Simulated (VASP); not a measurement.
```xyz
6
Lattice="4.7061 0.0000 0.0000 -2.3531 4.0756 0.0000 0.0000 0.0000 26.9124" Properties=species:S:1:pos:R:3 pbc="T T T"
Sn     2.3531     1.3585    10.0573
Sn     0.0000     0.0000     9.1283
Sn     0.0000     2.7171    13.9216
Sn     2.3531     1.3585    12.9909
Sn     0.0000     0.0000    17.7841
Sn     0.0000     2.7171    16.8551
```

All values below come from PBE GGA, VASP's PBE PAW potentials (set 64) (plane waves; VASP). Run with PREC = Normal, 400 eV cut-off, 7×7×1 Γ-centred mesh, first-order Methfessel-Paxton smearing of 0.10 eV, potentials Sn_d.

Unless said otherwise, spin-orbit coupling is left out, though it shifts the bands of the heavy elements here.

### Question
Predict the energy per atom (σ→0), band gap (on the k-mesh) with the smallest direct gap where there is one.

### Answer

The band gap (on the k-mesh) comes out as none (metal, semimetal or under 0.01 eV) and the energy per atom (σ→0) comes out as -3.600 eV/atom.

The cell is a thin slab with vacuum, built from Sn (diamond, grey tin, stable below 13 °C): (111) face. The face is an unreconstructed 1×1 cell with bare dangling bonds, run without spin polarisation; a reconstruction or magnetic order could change the energy and the bands at the Fermi level.
